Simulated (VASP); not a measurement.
# Fe4Cu3 in VASP: single point with LDA

Aim: the single point of Fe4Cu3 with LDA.

Everything below comes from runs of VASP 6.6.1. Logs are shortened: lines on timing, memory, paths and dates and some standing lists are left out, and cuts for length are marked.

### Step 1. The cell of the first run

The cell holds a slab with vacuum, 7 atoms: a = 2.556 Å, b = 2.556 Å, c = 25.506 Å, α = 90.00°, β = 90.00°, γ = 120.00°.

### Step 2. Single point, LDA, collinear spin, antiferromagnetic start

INCAR reads:

```
PREC = Accurate
ENCUT = 520
EDIFF = 1E-6
ISMEAR = -1
SIGMA = 0.05
LREAL = F
LASPH = T
NELM = 150
ALGO = Normal
ISIF = 2
LWAVE = F
LCHARG = T
ISPIN = 2
MAGMOM = 2.6 2.6 -2.6 -2.6 0 0 0
LORBIT = 11
LMAXMIX = 4
LVHAR = T
NBANDS = 46
KPAR = 4
```

KPOINTS reads:

```
regular mesh
0
Gamma
  26 26 1
```

POSCAR reads:

```
Fe4Cu3
1.0
    2.5561910000      0.0000000000      0.0000000000
   -1.2780960000      2.2137260000      0.0000000000
    0.0000000000      0.0000000000     25.5056080000
Fe Cu
4 3
Direct
    0.0000000000      0.0000000000      0.2548460000
    0.6666670000      0.3333330000      0.3364520000
    0.3333330000      0.6666670000      0.6635480000
    0.0000000000      0.0000000000      0.7451540000
    0.3333330000      0.6666670000      0.4181700000
    0.0000000000      0.0000000000      0.5000000000
    0.6666670000      0.3333330000      0.5818300000
```

Potentials or basis: VASP PAW LDA potentials, release 64 (Fe, Cu).

Launch:

```
> cat potpaw_LDA.64/Fe/POTCAR potpaw_LDA.64/Cu/POTCAR > POTCAR
> mpirun -np 4 vasp_std > vasp.out
```

OUTCAR:

```text
PREC = Accurate
   ENCUT = 520
   EDIFF = 1E-6
   ISMEAR = -1
   LREAL = F
   LASPH = T
   NELM = 150
   ISIF = 2
   ISPIN = 2
   LORBIT = 11

 ion  position               nearest neighbor table
   1  0.000  0.000  0.255-   2 2.55   2 2.55   2 2.55
   2  0.667  0.333  0.336-   1 2.55   1 2.55   1 2.55   5 2.55   5 2.55   5 2.55
   3  0.333  0.667  0.664-   4 2.55   4 2.55   4 2.55   7 2.55   7 2.55   7 2.55
   4  0.000  0.000  0.745-   3 2.55   3 2.55   3 2.55
   5  0.333  0.667  0.418-   2 2.55   2 2.55   2 2.55   6 2.56   6 2.56   6 2.56
   6  0.000  0.000  0.500-   5 2.56   7 2.56   5 2.56   7 2.56   7 2.56   5 2.56
   7  0.667  0.333  0.582-   3 2.55   3 2.55   3 2.55   6 2.56   6 2.56   6 2.56

  LATTYP: Found a hexagonal cell.
 ALAT       =     2.5561910000
 C/A-ratio  =     9.9779742594

  Lattice vectors:

 A1 = (   2.5561910000,   0.0000000000,   0.0000000000)
 A2 = (  -1.2780960000,   2.2137260000,   0.0000000000)
 A3 = (   0.0000000000,   0.0000000000,  25.5056080000)

Analysis of symmetry for initial positions (statically):
=====================================================================
 Subroutine PRICEL returns:
 Original cell was already a primitive cell.

 Routine SETGRP: Setting up the symmetry group for a
 hexagonal supercell.

 Subroutine GETGRP returns: Found 12 space group operations
 (whereof 12 operations were pure point group operations)
 out of a pool of 24 trial point group operations.

The static configuration has the point symmetry D_3d.

Analysis of symmetry for dynamics (positions and initial velocities):
=====================================================================
 Subroutine PRICEL returns:
 Original cell was already a primitive cell.

 Routine SETGRP: Setting up the symmetry group for a
 hexagonal supercell.

 Subroutine GETGRP returns: Found 12 space group operations
 (whereof 12 operations were pure point group operations)
 out of a pool of 24 trial point group operations.

The dynamic configuration has the point symmetry D_3d.

Analysis of structural, dynamic, and magnetic symmetry:
=====================================================================
 Subroutine PRICEL returns:
 Original cell was already a primitive cell.

 Routine SETGRP: Setting up the symmetry group for a
 hexagonal supercell.

 Subroutine GETGRP returns: Found 12 space group operations
 (whereof 12 operations were pure point group operations)
 out of a pool of 24 trial point group operations.

The overall configuration has the point symmetry D_3d.

 Subroutine INISYM returns: Found 12 space group operations
 (whereof 12 operations are pure point group operations),
 and found     1 'primitive' translations

----------------------------------------------------------------------------------------

                                     Primitive cell

  volume of cell :     144.3287

  direct lattice vectors                    reciprocal lattice vectors
     2.556191000  0.000000000  0.000000000     0.391207073  0.225863632  0.000000000
    -1.278096000  2.213726000  0.000000000     0.000000000  0.451727088  0.000000000
     0.000000000  0.000000000 25.505608000     0.000000000  0.000000000  0.039207064

  length of vectors
     2.556191000  2.556190953 25.505608000     0.451727080  0.451727088  0.039207064

  position of ions in fractional coordinates (direct lattice)
     0.000000000  0.000000000  0.254846000
     0.666667000  0.333333000  0.336452000
     0.333333000  0.666667000  0.663548000
     0.000000000  0.000000000  0.745154000
     0.333333000  0.666667000  0.418170000
     0.000000000  0.000000000  0.500000000
     0.666667000  0.333333000  0.581830000

  ion indices of the primitive-cell ions
   primitive index   ion index
                 1           1
                 2           2
                 3           3
                 4           4
                 5           5
                 6           6
                 7           7

----------------------------------------------------------------------------------------

 KPOINTS: regular mesh

Automatic generation of k-mesh.
 Grid dimensions read from file:
[... 48 lines left out ...]
   number of dos      NEDOS =    301   number of ions     NIONS =      7
   total plane-waves  NPLWV =  76800
   dimension x,y,z NGX =    20 NGY =   20 NGZ =  192
   dimension x,y,z NGXF=    40 NGYF=   40 NGZF=  384
   ions per type =               4   3
   NGX,Y,Z   is equivalent  to a cutoff of  13.01, 13.01, 12.51 a.u.
   NGXF,Y,Z  is equivalent  to a cutoff of  26.01, 26.01, 25.03 a.u.
 SYSTEM =  unknown system
   PREC   = accura    normal or accurate (medium, high low for compatibility)
   ISTART =      0    job   : 0-new  1-cont  2-samecut
   ICHARG =      2    charge: 1-file 2-atom 10-const
   ISPIN  =      2    spin polarized calculation?
   LNONCOLLINEAR =      F non collinear calculations
   LSORBIT =      F    spin-orbit coupling
   LASPH  =      T    aspherical Exc in radial PAW
   ENCUT  =  520.0 eV  38.22 Ry    6.18 a.u.   4.75  4.75 47.42*2*pi/ulx,y,z
   NELM   =    150;   NELMIN=  2; NELMDL= -5     # of ELM steps
   EDIFF  = 0.1E-05   stopping-criterion for ELM
   LREAL  =      F    real-space projection
   EDIFFG = 0.1E-04   stopping-criterion for IOM
   NSW    =      0    number of steps for IOM
   IBRION =     -1    ionic relax: 0-MD 1-quasi-New 2-CG
   NFREE  =      0    steps in history (QN), initial steepest desc. (CG)
   ISIF   =      2    stress and relaxation
   ISYM   =      2    0-nonsym 1-usesym 2-fastsym
   POTIM  = 0.5000    time-step for ionic-motion
   TEBEG  =    0.0;   TEEND  =   0.0 temperature during run
   PSTRESS=    0.0 pullay stress
   NELECT =      65.0000    total number of electrons
   NUPDOWN=      -1.0000    fix difference up-down
   EMIN   =  10.00;   EMAX   =-10.00  energy-range for DOS
   EFERMI =   0.00;   METHOD = LEGACY
   ISMEAR =    -1;   SIGMA  =   0.05  broadening in eV -4-tet -1-fermi 0-gaus
   EFERMI_NEDOS =   21; number of points for ismear=-14 and -15
   IALGO  =     38    algorithm
   IMIX   =      4    mixing-type and parameters
     AMIX     =   0.40;   BMIX     =  1.00
     AMIX_MAG =   1.60;   BMIX_MAG =  1.00
  volume/ion in A,a.u.               =      20.62       139.14
  Fermi-wavevector in a.u.,A,eV,Ry     =   1.254859  2.371340 21.424708  1.574672
  Thomas-Fermi vector in A             =   2.388644
   LORBIT       =     11    0 simple, 1 ext, 2 COOP (PROOUT), +10 PAW based schemes
   GGA     = CA    functional components
   LHFCALC =     F    Hartree Fock is set to
   AEXX    =    0.0000 exact exchange contribution
   IVDW    =     0    specifies the selected vdW correction
   LEPSILON=     F    determine dielectric tensor
   LRPA    =     F    only Hartree local field effects (RPA)
 spin polarized calculation
  energy-cutoff  :      520.00
  volume of cell :      144.33
 maximum number of plane-waves:      3923
 NGX is ok and might be reduce to    20
   NGX =  9   NGY =  9   NGZ = 95

 number of electron      65.0000015 magnetization       0.0000000

 number of electron      65.0000015 magnetization      -0.0000000

 Free energy of the ion-electron system (eV)
  ---------------------------------------------------
  ext. energy  EPLUGINS =         0.00000000
  ---------------------------------------------------
  free energy    TOTEN  =       -47.71145900 eV

  energy without entropy =      -47.65260005  energy(sigma->0) =      -47.68202953

 E-fermi :   1.4823     XC(G=0):  -8.3058

 val. band max:        1.4821550350   @ k =   0.0769   0.0385   0.0000
 cond. band min:       1.4872490480   @ k =   0.1154   0.0000   0.0000
 fundamental gap:      0.0050940130
 Fermi energy:         1.4822835757

 spin component 1

 k-point     1 :       0.0000    0.0000    0.0000
  band No.  band energies     occupation
      1      -7.4930      1.00000
      2      -6.5917      1.00000
      3      -5.6506      1.00000
      4      -4.8716      1.00000
      5      -4.0742      1.00000
      6      -3.5153      1.00000
[... 1117 lines left out ...]
     43       6.7356      0.00000
     44       7.9143      0.00000

 [... further k-points ...]

 spin component 2

 k-point     1 :       0.0000    0.0000    0.0000
  band No.  band energies     occupation
      1      -7.4930      1.00000
      2      -6.5917      1.00000
      3      -5.6506      1.00000
      4      -4.8716      1.00000
      5      -4.0742      1.00000
      6      -3.5153      1.00000
[... 1117 lines left out ...]
     43       6.7356      0.00000
     44       7.9143      0.00000

 [... further k-points ...]

 [bands above 44 left out]

------------------------ aborting loop because EDIFF is reached ----------------------------------------

  FORCE on cell =-STRESS in cart. coord.  units (eV):
  Direction    XX          YY          ZZ          XY          YZ          ZX
  --------------------------------------------------------------------------------------
  -------------------------------------------------------------------------------------
  Total      -10.0838797    -10.0838765     -4.6495023      0.0000023      0.0000000     -0.0000000
  in kB     -111.9400221   -111.9399874    -51.6136059      0.0000253      0.0000000     -0.0000000
  external PRESSURE =     -91.8312051 kB  Pullay stress =       0.0000000 kB

 VOLUME and BASIS-vectors are now :
 -----------------------------------------------------------------------------
  energy-cutoff  :      520.00
  volume of cell :      144.33
      direct lattice vectors                 reciprocal lattice vectors
     2.556191000  0.000000000  0.000000000     0.391207073  0.225863632  0.000000000
    -1.278096000  2.213726000  0.000000000     0.000000000  0.451727088  0.000000000
     0.000000000  0.000000000 25.505608000     0.000000000  0.000000000  0.039207064

 POSITION                                       TOTAL-FORCE (eV/Angst)
 -----------------------------------------------------------------------------------
      0.00000      0.00000      6.50000        -0.000000     -0.000000      0.350593
      1.27810      0.73791      8.58141         0.000000      0.000000      0.017552
     -0.00000      1.47582     16.92420        -0.000000      0.000000     -0.017552
      0.00000      0.00000     19.00561        -0.000000      0.000000     -0.350593
     -0.00000      1.47582     10.66568         0.000000      0.000000      0.021533
      0.00000      0.00000     12.75280        -0.000000      0.000000     -0.000000
      1.27810      0.73791     14.83993        -0.000000      0.000000     -0.021533
 -----------------------------------------------------------------------------------
    total drift:                                0.000000      0.000000      0.000000

  FREE ENERGIE OF THE ION-ELECTRON SYSTEM (eV)
  ---------------------------------------------------
  free  energy   TOTEN  =       -47.7114589978 eV

  energy  without entropy=      -47.6526000544  energy(sigma->0) =      -47.68202953

 total charge

# of ion       s       p       d       tot
------------------------------------------
    1        0.474   0.378   6.208   7.061
    2        0.468   0.478   6.233   7.178
    3        0.468   0.478   6.233   7.178
    4        0.474   0.378   6.208   7.061
    5        0.464   0.406   9.164  10.034
    6        0.456   0.382   9.177  10.015
    7        0.464   0.406   9.164  10.034
--------------------------------------------------
tot          3.268   2.905  52.388  58.561

 magnetization (x)

# of ion       s       p       d       tot
------------------------------------------
    1       -0.008   0.002   2.536   2.529
    2       -0.013  -0.018   2.385   2.353
    3        0.013   0.018  -2.385  -2.353
    4        0.008  -0.002  -2.536  -2.529
    5       -0.008  -0.015   0.053   0.029
    6        0.000   0.000   0.000   0.000
    7        0.008   0.015  -0.053  -0.029
--------------------------------------------------
tot          0.000   0.000   0.000   0.000
```

Run time: 9.9 min. Hardware: 4 MPI ranks of Intel Xeon Platinum 8259CL at 2.50GHz (Skylake/Cascade Lake), shared host; peak memory 0.68 GiB.

What came out:

* Free energy: -47.7115 eV
* Largest force: 0.351 eV/Å
* Net moment: 0.00 μB per cell
* Site moments: Fe +2.53, +2.35, -2.35, -2.53; Cu +0.03, +0.00, -0.03 μB
* Valence electrons inside the program's atomic spheres: Fe 7.06, 7.18 (each value once); Cu 10.03, 10.02 (each value once)

Forces on the atoms (eV/Å):
```
Fe   0.000  0.000  0.351
Fe   0.000  0.000  0.018
Fe   0.000  0.000 -0.018
Fe   0.000  0.000 -0.351
Cu   0.000  0.000  0.022
Cu   0.000  0.000  0.000
Cu   0.000  0.000 -0.022
```

Levels at points of the mesh, in eV from the Fermi level:
Spin up:
```csv
k point,band 30,band 31,band 32,band 33,band 34,band 35
"(0.00, 0.00, 0.00)",-1.11,-0.59,-0.59,-0.44,-0.32,-0.05
"(0.50, 0.00, 0.00)",-0.02,0.34,0.41,0.58,0.95,1.35
```
Spin down:
| k point | band 28 | band 29 | band 30 | band 31 | band 32 | band 33 | band 34 | band 35 | band 36 | band 37 |
| --- | --- | --- | --- | --- | --- | --- | --- | --- | --- | --- |
| (0.00, 0.00, 0.00) | -1.24 | -1.11 | -1.11 | -0.59 | -0.59 | -0.44 | -0.32 | -0.05 | -0.05 | 0.13 |
| (0.50, 0.00, 0.00) | -0.38 | -0.12 | -0.02 | 0.34 | 0.41 | 0.58 | 0.95 | 1.35 | 1.68 | 1.91 |

Caveat: there is no dipole correction, which matters where the two faces differ; the antiferromagnetic order is the one typed at the start, and another may lie lower.
